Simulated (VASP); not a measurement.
Given:

```
CELL_PARAMETERS angstrom
      0.00000     3.02803     3.02803
      3.02803     0.00000     3.02803
      3.02803     3.02803     0.00000
ATOMIC_POSITIONS crystal
  Sn 0.00000 0.00000 0.00000
  Sn 0.25000 0.25000 0.25000
```

Method: PBE GGA, VASP's PBE PAW potentials (set 64) (plane waves; VASP 6.6.1). Run with 500 eV cut-off, 8×8×8 Γ-centred mesh, Gaussian smearing of 0.050 eV, potentials Sn_d.

Energy and stress use the plane-wave basis of the starting cell.

Task: The ions, cell shape and volume at an external pressure of 30.0 GPa are relaxed. Which structure does the run end with?

Result: 
```
CELL_PARAMETERS angstrom
      0.00000     2.95653     2.95653
      2.95653     0.00000     2.95653
      2.95653     2.95653     0.00000
ATOMIC_POSITIONS crystal
  Sn 0.00000 0.00000 0.00000
  Sn 0.25000 0.25000 0.25000
```
Space group Fd-3m (227), at a tolerance of 0.03 Å.

Task: How do energy and volume change from the first to the last step?

Result: The energy (σ→0) changes by +295.7 meV/atom and the volume by -6.9 %, in 4 ionic steps.

| step | E(σ→0) (eV) | max force (eV/Å) | pressure (GPa) | volume (Å³) |
|---|---|---|---|---|
| 1 | -6.8210 | 0.000 | 20.03 | 55.53 |
| 2 | -3.5676 | 0.000 | 71.74 | 42.77 |
| 3 | -6.2676 | 0.000 | 29.26 | 51.89 |
| 4 | -6.2296 | 0.000 | 29.93 | 51.69 |

The compound is Sn in the diamond structure, grey tin, stable below 13 °C at ambient pressure. This run relaxes it under an external pressure of 30 GPa, where real tin takes denser metallic structures, so the compressed diamond cell is hypothetical. Symmetry was kept, so distortions that lower it aren't found.
